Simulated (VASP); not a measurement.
Calculation: modified Becke-Johnson potential (mBJ), VASP's PBE PAW potentials (set 64) (plane waves; VASP).

The input files of a VASP run:

KPOINTS:
```
Automatic mesh
0
Gamma
5 5 4
0 0 0
```

### KPOINTS_OPT
```
k-points along high-symmetry lines
15
Line-mode
Reciprocal
  0.000000   0.000000   0.000000 ! GAMMA
  0.500000   0.500000   0.000000 ! S

  0.000000   0.000000   0.000000 ! GAMMA
  0.000000   0.000000   0.500000 ! Z

  0.000000   0.000000   0.000000 ! GAMMA
  0.500000   0.000000   0.000000 ! X

  0.000000   0.000000   0.000000 ! GAMMA
  0.000000   0.500000   0.000000 ! Y

  0.000000   0.000000   0.000000 ! GAMMA
  0.500000   0.000000   0.500000 ! U

  0.000000   0.000000   0.000000 ! GAMMA
  0.000000   0.500000   0.500000 ! T

  0.500000   0.500000   0.000000 ! S
  0.500000   0.500000   0.500000 ! R

  0.000000   0.000000   0.500000 ! Z
  0.500000   0.500000   0.500000 ! R
```

INCAR:
```
# general
SYSTEM =CdTe
PREC   =Accurate
ENCUT  =400
LREAL  =.FALSE.
LASPH  =.TRUE.

# electronic loop
EDIFF  =1E-6
NELM   =200
ALGO   =Normal
LMAXMIX=4
LMIXTAU=.TRUE.

# smearing
ISMEAR =0
SIGMA  =0.05

# functional
METAGGA=MBJ

# ions
ISIF   =0

# output
LWAVE  =.FALSE.
LCHARG =.FALSE.
LORBIT =11
```

### POSCAR
```
CdTe
1
    4.4445904400     0.0000000000     0.0000000000
    0.0000000000     4.4445904400     0.0000000000
    0.0000000000     0.0000000000     6.7714579808
Cd Te
2 2
Direct
  0.0000000000   0.0000000000   0.0000000000
  0.5000000000   0.5000000000   0.5000000000
  0.5000000000   0.0000000000   0.2500000000
  0.0000000000   0.5000000000   0.7500000000
```

POTCAR, in this order: Cd Te (PBE.64 set). Program: vasp_std. Read from the step before: WAVECAR.

What VASP printed:

### OSZICAR
```
       N       E                     dE             d eps       ncg     rms          rms(c)
DAV:   1     0.118549857043E+04    0.11855E+04   -0.24421E+00   792   0.147E+01    0.435E+00
DAV:   2     0.118549613124E+04   -0.24392E-02   -0.18385E+00   792   0.100E+01    0.569E+00
DAV:   3     0.118550468891E+04    0.85577E-02   -0.25515E-02  1050   0.884E-01    0.586E+00
DAV:   4     0.118548287521E+04   -0.21814E-01   -0.12031E-02   846   0.443E-01    0.601E+00
DAV:   5     0.118541481715E+04   -0.68058E-01   -0.16524E-01   846   0.153E+00    0.490E+00
DAV:   6     0.119037377653E+04    0.49590E+01   -0.38662E+01   792   0.858E+01    0.441E+01
DAV:   7     0.118235011632E+04   -0.80237E+01   -0.58600E+01   792   0.744E+01    0.324E+01
DAV:   8     0.118689955799E+04    0.45494E+01   -0.37607E+01   792   0.552E+01    0.824E+00
DAV:   9     0.118687393149E+04   -0.25627E-01   -0.37377E-01   948   0.325E+00    0.800E+00
DAV:  10     0.118692597187E+04    0.52040E-01   -0.48634E-02   792   0.152E+00    0.483E+00
DAV:  11     0.118693137543E+04    0.54036E-02   -0.11647E-03  1106   0.273E-01    0.528E+00
DAV:  12     0.118696740032E+04    0.36025E-01   -0.37379E-02   792   0.140E+00    0.141E+00
DAV:  13     0.118698273426E+04    0.15334E-01   -0.14850E-02   798   0.758E-01    0.583E-01
DAV:  14     0.118700167676E+04    0.18943E-01   -0.12534E-03   912   0.254E-01    0.851E-01
DAV:  15     0.118697613805E+04   -0.25539E-01   -0.45739E-03   792   0.451E-01    0.310E-01
DAV:  16     0.118694145950E+04   -0.34679E-01   -0.83372E-04   840   0.274E-01    0.194E-01
DAV:  17     0.118692490438E+04   -0.16555E-01   -0.51808E-04   798   0.144E-01    0.257E-01
DAV:  18     0.118691803791E+04   -0.68665E-02   -0.44602E-05   858   0.473E-02    0.264E-01
DAV:  19     0.118692076192E+04    0.27240E-02   -0.50573E-05   792   0.630E-02    0.239E-01
DAV:  20     0.118691354170E+04   -0.72202E-02   -0.14558E-04   792   0.104E-01    0.325E-01
DAV:  21     0.118691162437E+04   -0.19173E-02   -0.43875E-05   804   0.480E-02    0.407E-01
DAV:  22     0.118690891323E+04   -0.27111E-02   -0.13764E-05   804   0.349E-02    0.440E-01
DAV:  23     0.118691193410E+04    0.30209E-02   -0.54986E-06   656   0.203E-02    0.420E-01
DAV:  24     0.118691058839E+04   -0.13457E-02   -0.64705E-06   792   0.246E-02    0.444E-01
DAV:  25     0.118691135291E+04    0.76452E-03   -0.55559E-07   450   0.850E-03    0.439E-01
DAV:  26     0.118691067750E+04   -0.67541E-03   -0.70366E-07   522   0.814E-03    0.443E-01
DAV:  27     0.118691172268E+04    0.10452E-02   -0.24492E-06   648   0.159E-02    0.430E-01
DAV:  28     0.118691211586E+04    0.39319E-03   -0.13750E-06   504   0.127E-02    0.417E-01
DAV:  29     0.118691359155E+04    0.14757E-02   -0.85081E-06   784   0.286E-02    0.378E-01
DAV:  30     0.118691794763E+04    0.43561E-02   -0.96807E-06   792   0.345E-02    0.336E-01
DAV:  31     0.118692434783E+04    0.64002E-02   -0.12048E-05   792   0.416E-02    0.273E-01
DAV:  32     0.118693781060E+04    0.13463E-01   -0.37633E-05   792   0.699E-02    0.157E-01
DAV:  33     0.118694575260E+04    0.79420E-02   -0.11223E-05   792   0.303E-02    0.853E-02
DAV:  34     0.118695264373E+04    0.68911E-02   -0.82309E-06   792   0.291E-02    0.264E-02
DAV:  35     0.118695513209E+04    0.24884E-02   -0.25154E-06   672   0.128E-02    0.987E-03
DAV:  36     0.118695626159E+04    0.11295E-02   -0.50200E-07   504   0.618E-03    0.311E-03
DAV:  37     0.118695635700E+04    0.95415E-04   -0.22099E-07   396   0.378E-03    0.248E-03
DAV:  38     0.118695640008E+04    0.43077E-04   -0.36969E-08   396   0.118E-03    0.243E-03
DAV:  39     0.118695634439E+04   -0.55696E-04   -0.25283E-08   396   0.100E-03    0.274E-03
DAV:  40     0.118695637911E+04    0.34727E-04   -0.85420E-09   396   0.665E-04    0.165E-03
DAV:  41     0.118695643720E+04    0.58092E-04   -0.44978E-09   396   0.512E-04    0.505E-04
DAV:  42     0.118695645372E+04    0.16514E-04   -0.15002E-09   396   0.280E-04    0.655E-05
DAV:  43     0.118695645056E+04   -0.31625E-05   -0.33083E-10   396   0.143E-04    0.548E-05
DAV:  44     0.118695644745E+04   -0.31059E-05   -0.13016E-10   396   0.942E-05    0.674E-05
DAV:  45     0.118695645049E+04    0.30441E-05   -0.57251E-11   396   0.586E-05    0.295E-05
DAV:  46     0.118695645041E+04   -0.80563E-07   -0.71272E-11   396   0.608E-05
   1 F= 0.11869565E+04 E0= 0.11869565E+04  d E =-.195598E-14
       N       E                     dE             ncg
       N       E                     dE             ncg
       N       E                     dE             ncg
       N       E                     dE             ncg
       N       E                     dE             ncg
       N       E                     dE             ncg
       N       E                     dE             ncg
```

OUTCAR:
```
------------------------ aborting loop because EDIFF is reached ----------------------------------------
  volume of cell :      133.77
      direct lattice vectors                 reciprocal lattice vectors
     4.444590440  0.000000000  0.000000000     0.224992609  0.000000000  0.000000000
     0.000000000  4.444590440  0.000000000     0.000000000  0.224992609  0.000000000
     0.000000000  0.000000000  6.771457981     0.000000000  0.000000000  0.147678684
  FREE ENERGIE OF THE ION-ELECTRON SYSTEM (eV)
  ---------------------------------------------------
  free  energy   TOTEN  =      1186.9564504131 eV

  energy  without entropy=     1186.9564504131  energy(sigma->0) =     1186.95645041

     CMBJ =    1.0000

     CMBJA=   -0.0120

     CMBJB=    1.0230

     CMBJE=    0.5000

    CMBJ =    1.2444

 total charge

# of ion       s       p       d       tot
------------------------------------------
    1        0.397   0.294   9.532  10.223
    2        0.397   0.294   9.532  10.223
    3        1.337   2.194   0.022   3.553
    4        1.337   2.194   0.022   3.553
--------------------------------------------------
tot          3.468   4.976  19.108  27.552
```
(Selected blocks of OUTCAR.)

**OUTCAR**
```
 val. band max:        2.6761726532   @ k =   0.0000   0.0000   0.0000

 cond. band min:       4.4366139868   @ k =   0.0000   0.0000   0.0000


 Fermi energy:         2.9330177628

 k-point     1 :       0.0000    0.0000    0.0000
  band No.  band energies     occupation
      1      -8.3967      2.00000
      2      -7.9762      2.00000
      3      -5.8010      2.00000
      4      -5.7802      2.00000
      5      -5.7802      2.00000
      6      -5.6264      2.00000
      7      -5.6264      2.00000
      8      -5.5824      2.00000
      9      -5.5086      2.00000
     10      -5.5082      2.00000
     11      -5.4864      2.00000
     12      -5.0517      2.00000
     13      -1.6064      2.00000
     14       1.0606      2.00000
     15       1.0606      2.00000
     16       2.4002      2.00000
     17       2.6762      2.00000
     18       2.6762      2.00000
     19       4.4366      0.00000
     20       6.0993      0.00000
     21       6.2385      0.00000
     22       7.7536      0.00000

 k-point     2 :       0.2000    0.0000    0.0000
  band No.  band energies     occupation
      1      -8.3070      2.00000
      2      -7.9749      2.00000
      3      -5.7757      2.00000
      4      -5.7650      2.00000
      5      -5.6959      2.00000
      6      -5.6614      2.00000
      7      -5.6407      2.00000
      8      -5.5494      2.00000
      9      -5.5150      2.00000
     10      -5.4981      2.00000
     11      -5.4974      2.00000
     12      -4.9879      2.00000
     13      -1.4728      2.00000
     14       0.4047      2.00000
     15       1.2612      2.00000
     16       1.2882      2.00000
     17       1.9780      2.00000
     18       2.5978      2.00000
     19       5.4199      0.00000
     20       6.3505      0.00000
     21       7.4774      0.00000
     22       7.5132      0.00000

 k-point     3 :       0.4000    0.0000    0.0000
  band No.  band energies     occupation
      1      -8.1267      2.00000
...
```

mBJ is a potential without an energy functional, so only the levels count. Unless said otherwise, spin-orbit coupling is left out, though it shifts the bands of the heavy elements here.

The compound is CdTe in the zinc blende structure. This cell is a film held at an in-plane strain of -3 % and -3 %.
